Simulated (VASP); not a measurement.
All values below come from PBE GGA, VASP's PBE PAW potentials (set 64) (plane waves; VASP 6.6.1).

The input files of a VASP run:

### INCAR
```
SYSTEM = NaCl
PREC = Accurate
ENCUT = 400
EDIFF = 1E-6
NELM = 100
ALGO = Normal
LREAL = .FALSE.
LASPH = .TRUE.
ISMEAR = 0
SIGMA = 0.05
GGA = PE
LWAVE = .FALSE.
LCHARG = .FALSE.
ISIF = 2
```

File POSCAR:
```
NaCl
4.0922270
  0.0000000000   0.7075782942   0.7066347981
  0.6900550727   0.0000000000   0.7066347981
  0.6900550727   0.7075782942   0.0000000000
Na Cl
1 1
direct
  0.0000000000   0.0000000000   0.0000000000
  0.4898750000   0.5101250000   0.5101250000
```

File KPOINTS:
```
Automatic mesh
0
Gamma
7 7 7
0 0 0
```

POTCAR, in this order: Na_pv Cl (PBE.64 set). Program: vasp_std.

The resulting files:

File OSZICAR:
```
       N       E                     dE             d eps       ncg     rms          rms(c)
DAV:   1     0.839565342059E+02    0.83957E+02   -0.65295E+03  1424   0.104E+03
DAV:   2     0.152935403183E+00   -0.83804E+02   -0.78680E+02  1562   0.246E+02
DAV:   3    -0.684501851597E+01   -0.69980E+01   -0.69646E+01  1672   0.754E+01
DAV:   4    -0.697909540046E+01   -0.13408E+00   -0.13397E+00  1605   0.118E+01
DAV:   5    -0.698264285382E+01   -0.35475E-02   -0.35472E-02  1856   0.180E+00    0.211E+00
DAV:   6    -0.677793535051E+01    0.20471E+00   -0.41841E-01  1621   0.418E+00    0.158E+00
DAV:   7    -0.676557472045E+01    0.12361E-01   -0.93162E-02  1788   0.199E+00    0.107E+00
DAV:   8    -0.677161585857E+01   -0.60411E-02   -0.10363E-02  1459   0.105E+00    0.245E-01
DAV:   9    -0.677157272806E+01    0.43131E-04   -0.20405E-04  1747   0.136E-01    0.140E-01
DAV:  10    -0.677175671103E+01   -0.18398E-03   -0.37873E-04  1486   0.162E-01    0.539E-02
DAV:  11    -0.677174802013E+01    0.86909E-05   -0.17827E-05  1663   0.400E-02    0.130E-02
DAV:  12    -0.677174794565E+01    0.74473E-07   -0.14774E-06  1513   0.119E-02
   1 F= -.67717479E+01 E0= -.67717479E+01  d E =-.968796E-20
```

OUTCAR:
```
------------------------ aborting loop because EDIFF is reached ----------------------------------------
  FORCE on cell =-STRESS in cart. coord.  units (eV):
  Direction    XX          YY          ZZ          XY          YZ          ZX
  --------------------------------------------------------------------------------------
  Total       -0.0056381     -0.2815221     -0.2705928      0.0000000      0.0000000      0.0000000
  in kB       -0.1910207     -9.5380717     -9.1677850      0.0000000      0.0000000      0.0000000
  external PRESSURE =      -6.2989591 kB  Pullay stress =       0.0000000 kB
  volume of cell :       47.29
      direct lattice vectors                 reciprocal lattice vectors
     0.000000000  2.895571000  2.891710000    -0.177062477  0.172677513  0.172908072
     2.823862000  0.000000000  2.891710000     0.177062477 -0.172677513  0.172908072
     2.823862000  2.895571000  0.000000000     0.177062477  0.172677513 -0.172908072
  FREE ENERGIE OF THE ION-ELECTRON SYSTEM (eV)
  ---------------------------------------------------
  free  energy   TOTEN  =        -6.7717479457 eV

  energy  without entropy=       -6.7717479457  energy(sigma->0) =       -6.77174795
```
(Selected blocks of OUTCAR.)

The compound is NaCl in the rock salt structure. The cell was not relaxed at this level, atoms are displaced from their ideal sites.
